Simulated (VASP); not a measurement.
# SmCo3B2 (P1) in VASP: single point with PBE

Aim: the single point of SmCo3B2 with PBE.

Everything below comes from runs of VASP 6.6.1. Logs are shortened: lines on timing, memory, paths and dates and some standing lists are left out, and cuts for length are marked.

**1. The cell of the first run**

The typed cell holds 6 atoms: a = 5.117 Å, b = 5.117 Å, c = 3.001 Å, α = 90.10°, β = 89.80°, γ = 120.05°.

**2. Single point, PBE, collinear spin, ferrimagnetic start**

Input file INCAR:

```
ALGO = Normal
EDIFF = 1E-7
ENCUT = 520
GGA = PE
ISIF = 2
ISMEAR = -1
ISPIN = 2
LASPH = T
LCHARG = F
LMAXMIX = 6
LORBIT = 11
LREAL = F
LWAVE = F
MAGMOM = 3 -3 3 -5 0 0
NBANDS = 38
NELM = 150
PREC = Accurate
SIGMA = 0.1
```

Input file KPOINTS:

```
Automatic mesh
0
Gamma
  4 4 6
  0 0 0.5
```

Input file POSCAR:

```
SmCo3B2
1.0
    5.1174870000     -0.0019480000      0.0088370000
   -2.5604300000      4.4302370000     -0.0045260000
    0.0051800000     -0.0000720000      3.0010730000
Co Sm B
3 1 2
Direct
    0.5049770000      0.0136400000      0.4995610000
    0.4737870000      0.5294440000      0.5067980000
    0.9438610000      0.4473150000      0.5264670000
    0.0436660000      0.9984670000      0.9758350000
    0.2986670000      0.6569310000      0.0603280000
    0.6855480000      0.3687090000      0.0652700000
```

Potentials or basis: VASP PAW PBE potentials, release 64 (Co, Sm, B).

Command:

```console
$ cat potpaw_PBE.64/Co/POTCAR potpaw_PBE.64/Sm/POTCAR potpaw_PBE.64/B/POTCAR > POTCAR
$ mpirun -np 1 vasp_std > vasp.out
```

OUTCAR:

```text
EDIFF = 1E-7
   ENCUT = 520
   GGA = PE
   ISIF = 2
   ISMEAR = -1
   ISPIN = 2
   LASPH = T
   LORBIT = 11
   LREAL = F
   NELM = 150
   PREC = Accurate

 ion  position               nearest neighbor table
   1  0.505  0.014  0.500-   6 2.04   5 2.06   3 2.23   5 2.31   6 2.31   2 2.40   2 2.72   4 2.72
                             4 2.81   3 2.88   4 3.14   4 3.20
   2  0.474  0.529  0.507-   5 1.90   6 2.12   5 2.14   6 2.36   1 2.40   3 2.53   3 2.64   1 2.72
                             4 2.87   4 2.96   4 3.04   4 3.13
   3  0.944  0.447  0.526-   6 1.82   6 1.99   5 2.11   1 2.23   5 2.25   2 2.53   2 2.64   1 2.88
                             4 2.92   4 2.93   4 3.07   4 3.08
   4  0.044  0.998  0.976-   5 2.67   1 2.72   1 2.81   6 2.81   2 2.87   3 2.92   3 2.93   2 2.96
                             2 3.04   3 3.07   3 3.08   2 3.13   1 3.14   1 3.20
   5  0.299  0.657  0.060-   2 1.90   1 2.06   3 2.11   2 2.14   3 2.25   1 2.31   4 2.67
   6  0.686  0.369  0.065-   3 1.82   3 1.99   1 2.04   2 2.12   1 2.31   2 2.36   4 2.81

  LATTYP: Found a triclinic cell.
 ALAT       =     5.1174950007
 B/A-ratio  =     0.9992273752
 C/A-ratio  =     0.5864348614
 COS(alpha) =     0.0016853982
 COS(beta)  =     0.0034528720
 COS(gamma) =     0.4997270478

  Lattice vectors:

 A1 = (   5.1174870000,  -0.0019480000,   0.0088370000)
 A2 = (   2.5570570000,   4.4282890000,   0.0043110000)
 A3 = (   0.0051800000,  -0.0000720000,   3.0010730000)

Analysis of symmetry for initial positions (statically):
=====================================================================
 Subroutine PRICEL returns:
 Original cell was already a primitive cell.

 Routine SETGRP: Setting up the symmetry group for a
 triclinic supercell.

 Subroutine GETGRP returns: Found  1 space group operations
 (whereof  1 operations were pure point group operations)
 out of a pool of  2 trial point group operations.

The static configuration has the point symmetry C_1 .

Analysis of symmetry for dynamics (positions and initial velocities):
=====================================================================
 Subroutine PRICEL returns:
 Original cell was already a primitive cell.

 Routine SETGRP: Setting up the symmetry group for a
 triclinic supercell.

 Subroutine GETGRP returns: Found  1 space group operations
 (whereof  1 operations were pure point group operations)
 out of a pool of  2 trial point group operations.

The dynamic configuration has the point symmetry C_1 .

Analysis of structural, dynamic, and magnetic symmetry:
=====================================================================
 Subroutine PRICEL returns:
 Original cell was already a primitive cell.

 Routine SETGRP: Setting up the symmetry group for a
 triclinic supercell.

 Subroutine GETGRP returns: Found  1 space group operations
 (whereof  1 operations were pure point group operations)
 out of a pool of  2 trial point group operations.

The overall configuration has the point symmetry C_1 .

 Subroutine INISYM returns: Found  1 space group operations
 (whereof  1 operations are pure point group operations),
 and found     1 'primitive' translations

----------------------------------------------------------------------------------------

                                     Primitive cell

  volume of cell :      68.0242

  direct lattice vectors                    reciprocal lattice vectors
     5.117487000 -0.001948000  0.008837000     0.195451987  0.112960010 -0.000334650
    -2.560430000  4.430237000 -0.004526000     0.000085932  0.225771228  0.000005268
     0.005180000 -0.000072000  3.001073000    -0.000575401  0.000007868  0.333215147

  length of vectors
     5.117495001  5.116915296  3.001077471     0.225746662  0.225771244  0.333215644

  position of ions in fractional coordinates (direct lattice)
     0.504977000  0.013640000  0.499561000
     0.473787000  0.529444000  0.506798000
     0.943861000  0.447315000  0.526467000
     0.043666000  0.998467000  0.975835000
     0.298667000  0.656931000  0.060328000
     0.685548000  0.368709000  0.065270000

  ion indices of the primitive-cell ions
   primitive index   ion index
                 1           1
                 2           2
                 3           3
                 4           4
                 5           5
                 6           6

----------------------------------------------------------------------------------------

 KPOINTS: Automatic mesh

Automatic generation of k-mesh.
 Grid dimensions read from file:
 generate k-points for:    4    4    6

 Generating k-lattice:

  Cartesian coordinates                     Fractional coordinates (reciprocal lattice)
     0.048862997  0.028240003 -0.000083662     0.250000000 -0.000000000  0.000000000
     0.000021483  0.056442807  0.000001317     0.000000000  0.250000000 -0.000000000
    -0.000095900  0.000001311  0.055535858     0.000000000  0.000000000  0.166666667

  Length of vectors
     0.056436665  0.056442811  0.055535941

  Shift w.r.t. Gamma in fractional coordinates (k-lattice)
     0.000000000  0.000000000  0.500000000

 Subroutine IBZKPT returns following result:
 ===========================================

 Found     48 irreducible k-points:

 Following reciprocal coordinates:
            Coordinates               Weight
  0.000000  0.000000  0.083333      2.000000
  0.250000 -0.000000  0.083333      2.000000
  0.500000 -0.000000  0.083333      2.000000
 -0.250000  0.000000  0.083333      2.000000
 -0.000000  0.250000  0.083333      2.000000
  0.250000  0.250000  0.083333      2.000000
[... 16 lines left out ...]
  0.500000  0.250000  0.250000      2.000000
 -0.250000  0.250000  0.250000      2.000000
 [... further k-points ...]
   k-points           NKPTS =     48   k-points in BZ     NKDIM =     48   number of bands    NBANDS=     38
   number of dos      NEDOS =    301   number of ions     NIONS =      6
   total plane-waves  NPLWV =  38400
   dimension x,y,z NGX =    40 NGY =   40 NGZ =   24
   dimension x,y,z NGXF=    80 NGYF=   80 NGZF=   48
   ions per type =               3   1   2
   NGX,Y,Z   is equivalent  to a cutoff of  12.99, 13.00, 13.29 a.u.
   NGXF,Y,Z  is equivalent  to a cutoff of  25.99, 25.99, 26.59 a.u.
 SYSTEM =  unknown system
   PREC   = accura    normal or accurate (medium, high low for compatibility)
   ISTART =      0    job   : 0-new  1-cont  2-samecut
   ICHARG =      2    charge: 1-file 2-atom 10-const
   ISPIN  =      2    spin polarized calculation?
   LNONCOLLINEAR =      F non collinear calculations
   LSORBIT =      F    spin-orbit coupling
   LASPH  =      T    aspherical Exc in radial PAW
   ENCUT  =  520.0 eV  38.22 Ry    6.18 a.u.   9.52  9.51  5.58*2*pi/ulx,y,z
   NELM   =    150;   NELMIN=  2; NELMDL= -5     # of ELM steps
   EDIFF  = 0.1E-06   stopping-criterion for ELM
   LREAL  =      F    real-space projection
   EDIFFG = 0.1E-05   stopping-criterion for IOM
   NSW    =      0    number of steps for IOM
   IBRION =     -1    ionic relax: 0-MD 1-quasi-New 2-CG
   NFREE  =      0    steps in history (QN), initial steepest desc. (CG)
   ISIF   =      2    stress and relaxation
   ISYM   =      2    0-nonsym 1-usesym 2-fastsym
   POTIM  = 0.5000    time-step for ionic-motion
   TEBEG  =    0.0;   TEEND  =   0.0 temperature during run
   PSTRESS=    0.0 pullay stress
   NELECT =      49.0000    total number of electrons
   NUPDOWN=      -1.0000    fix difference up-down
   EMIN   =  10.00;   EMAX   =-10.00  energy-range for DOS
   EFERMI =   0.00;   METHOD = LEGACY
   ISMEAR =    -1;   SIGMA  =   0.10  broadening in eV -4-tet -1-fermi 0-gaus
   EFERMI_NEDOS =   21; number of points for ismear=-14 and -15
   IALGO  =     38    algorithm
   IMIX   =      4    mixing-type and parameters
     AMIX     =   0.40;   BMIX     =  1.00
     AMIX_MAG =   1.60;   BMIX_MAG =  1.00
  volume/ion in A,a.u.               =      11.34        76.51
  Fermi-wavevector in a.u.,A,eV,Ry     =   1.467526  2.773221 29.301938  2.153632
  Thomas-Fermi vector in A             =   2.583133
   LORBIT       =     11    0 simple, 1 ext, 2 COOP (PROOUT), +10 PAW based schemes
   GGA     = PE    functional components
   LHFCALC =     F    Hartree Fock is set to
   AEXX    =    0.0000 exact exchange contribution
   IVDW    =     0    specifies the selected vdW correction
   LEPSILON=     F    determine dielectric tensor
   LRPA    =     F    only Hartree local field effects (RPA)
 spin polarized calculation
  energy-cutoff  :      520.00
  volume of cell :       68.02
 maximum number of plane-waves:      1855
 NGX is ok and might be reduce to    40
   NGX = 19   NGY = 19   NGZ = 11

 number of electron      49.0000003 magnetization      -4.7545378

 Free energy of the ion-electron system (eV)
  ---------------------------------------------------
  ext. energy  EPLUGINS =         0.00000000
  ---------------------------------------------------
  free energy    TOTEN  =       -44.90344465 eV

  energy without entropy =      -44.57226139  energy(sigma->0) =      -44.73785302

 E-fermi :   7.9006     XC(G=0): -12.6825

 val. band max:        7.9000022114   @ k =   0.5000   0.2500   0.4167
 cond. band min:       7.9041065865   @ k =   0.5000  -0.2500   0.0833
 fundamental gap:      0.0041043751
 Fermi energy:         7.9006390998

 spin component 1

 k-point     1 :       0.0000    0.0000    0.0833
  band No.  band energies     occupation
      1     -29.2734      1.00000
      2      -9.6815      1.00000
      3      -9.6170      1.00000
      4      -8.5330      1.00000
      5      -2.5334      1.00000
      6       1.4834      1.00000
[... 28 lines left out ...]
     35      14.2236      0.00000
     36      14.5111      0.00000

 k-point     2 :       0.2500   -0.0000    0.0833
  band No.  band energies     occupation
      1     -29.2721      1.00000
      2      -9.7219      1.00000
      3      -9.6642      1.00000
      4      -8.5328      1.00000
      5      -2.0333      1.00000
      6       0.3489      1.00000
[... 850 lines left out ...]
 k-point    24 :      -0.2500    0.2500    0.2500
  band No.  band energies     occupation
      1     -29.1378      1.00000
      2      -9.7230      1.00000
      3      -9.5687      1.00000
      4      -9.4656      1.00000
      5      -1.2401      1.00000
      6       0.7254      1.00000
[... 28 lines left out ...]
     35      12.7189      0.00000
     36      12.9274      0.00000

 [... further k-points ...]

 spin component 2

 k-point     1 :       0.0000    0.0000    0.0833
  band No.  band energies     occupation
      1     -31.7479      1.00000
      2     -11.4235      1.00000
      3     -11.3695      1.00000
      4     -10.4624      1.00000
      5      -2.5962      1.00000
      6       1.4530      1.00000
[... 28 lines left out ...]
     35      13.5771      0.00000
     36      13.7533      0.00000

 k-point     2 :       0.2500   -0.0000    0.0833
  band No.  band energies     occupation
      1     -31.7469      1.00000
      2     -11.4507      1.00000
      3     -11.4006      1.00000
      4     -10.4624      1.00000
      5      -2.1124      1.00000
      6       0.3019      1.00000
[... 850 lines left out ...]
 k-point    24 :      -0.2500    0.2500    0.2500
  band No.  band energies     occupation
      1     -31.6273      1.00000
      2     -11.5489      1.00000
      3     -11.3127      1.00000
      4     -11.2338      1.00000
      5      -1.3186      1.00000
      6       0.7034      1.00000
[... 28 lines left out ...]
     35      12.1233      0.00000
     36      12.4344      0.00000

 [... further k-points ...]

 [bands above 36 left out]

------------------------ aborting loop because EDIFF is reached ----------------------------------------

  FORCE on cell =-STRESS in cart. coord.  units (eV):
  Direction    XX          YY          ZZ          XY          YZ          ZX
  --------------------------------------------------------------------------------------
  -------------------------------------------------------------------------------------
  Total        2.0674810      2.0601982      2.0931933      0.2487396     -0.1807899      2.0237626
  in kB       48.6954852     48.5239519     49.3010875      5.8585761     -4.2581541     47.6657839
  external PRESSURE =      48.8401749 kB  Pullay stress =       0.0000000 kB

 VOLUME and BASIS-vectors are now :
 -----------------------------------------------------------------------------
  energy-cutoff  :      520.00
  volume of cell :       68.02
      direct lattice vectors                 reciprocal lattice vectors
     5.117487000 -0.001948000  0.008837000     0.195451987  0.112960010 -0.000334650
    -2.560430000  4.430237000 -0.004526000     0.000085932  0.225771228  0.000005268
     0.005180000 -0.000072000  3.001073000    -0.000575401  0.000007868  0.333215147

 POSITION                                       TOTAL-FORCE (eV/Angst)
 -----------------------------------------------------------------------------------
      2.55188      0.05941      1.50362        -0.659956     -1.279244      0.648995
      1.07162      2.34460      1.52273         1.545381     -0.905278      0.846584
      3.68760      1.97983      1.58628         2.108301      2.541033      1.208285
     -2.32799      4.42329      2.92442        -1.505155      0.153195      0.359641
     -0.15329      2.90977      0.18071         0.162894      0.187027     -1.234811
      2.56457      1.63213      0.20027        -1.651466     -0.696731     -1.828692
 -----------------------------------------------------------------------------------
    total drift:                                0.000139     -0.000099      0.000363

  FREE ENERGIE OF THE ION-ELECTRON SYSTEM (eV)
  ---------------------------------------------------
  free  energy   TOTEN  =       -44.9034446494 eV

  energy  without entropy=      -44.5722613918  energy(sigma->0) =      -44.73785302

 total charge

# of ion       s       p       d       f       tot
--------------------------------------------------
    1        0.493   0.535   7.443   0.000   8.471
    2        0.483   0.565   7.440   0.000   8.488
    3        0.537   0.641   7.514   0.000   8.691
    4        2.060   5.656   0.669   5.375  13.760
    5        0.721   1.064   0.000   0.000   1.785
    6        0.736   1.103   0.000   0.000   1.839
--------------------------------------------------
tot          5.030   9.564  23.066   5.375  43.034

 magnetization (x)

# of ion       s       p       d       f       tot
--------------------------------------------------
    1        0.005  -0.017   0.358   0.000   0.346
    2        0.004  -0.008   0.431   0.000   0.427
    3        0.002  -0.012   0.207   0.000   0.197
    4        0.007   0.076  -0.150  -5.254  -5.322
    5       -0.001  -0.011   0.000   0.000  -0.011
    6        0.000  -0.008   0.000   0.000  -0.008
--------------------------------------------------
tot          0.017   0.020   0.845  -5.254  -4.371
```

It took 6.7 min on 1 thread of Intel Xeon 6975P-C (Granite Rapids), shared host; peak memory 0.38 GiB.

Results:

* Free energy: -44.9034 eV
* Pressure: 4.9 GPa
* Largest force: 3.516 eV/Å
* Net moment: -4.75 μB per cell
* Site moments: Co +0.35, +0.43, +0.20; Sm -5.32; B -0.01 μB
* Valence electrons inside the program's atomic spheres: Co 8.47, 8.49, 8.69; Sm 13.76; B 1.78, 1.84

Forces on the atoms (eV/Å):
```
Co  -0.660 -1.279  0.649
Co   1.545 -0.905  0.847
Co   2.108  2.541  1.208
Sm  -1.505  0.153  0.360
B    0.163  0.187 -1.235
B   -1.651 -0.697 -1.829
```

Stress tensor (GPa, compression positive):
```
 4.87  0.59  4.77
 0.59  4.85 -0.43
 4.77 -0.43  4.93
```

Levels at points of the mesh, in eV from the Fermi level:
Spin up:
```tsv
k point	band 18	band 19	band 20	band 21	band 22	band 23	band 24	band 25	band 26	band 27
(0.00, 0.00, 0.08)	-1.07	-0.82	-0.73	-0.08	0.20	0.43	1.14	1.35	1.72	2.40
```
Spin down:
```tsv
k point	band 23	band 24	band 25	band 26	band 27	band 28	band 29	band 30	band 31	band 32
(0.00, 0.00, 0.08)	-0.37	-0.27	-0.21	-0.10	0.01	0.15	0.32	0.45	1.04	1.40
```

Caveat: the magnetic or orbital state may not be the lowest; the cell stands under pressure; spin-orbit coupling is left out, which moves the levels of the heavy elements; semilocal functionals describe open f shells poorly, which spoils levels, moments and volumes; forces of over 1 eV/Å act on the atoms, so gaps and moduli don't describe the material at rest. The state reached can hang on the start; a lower one may exist.
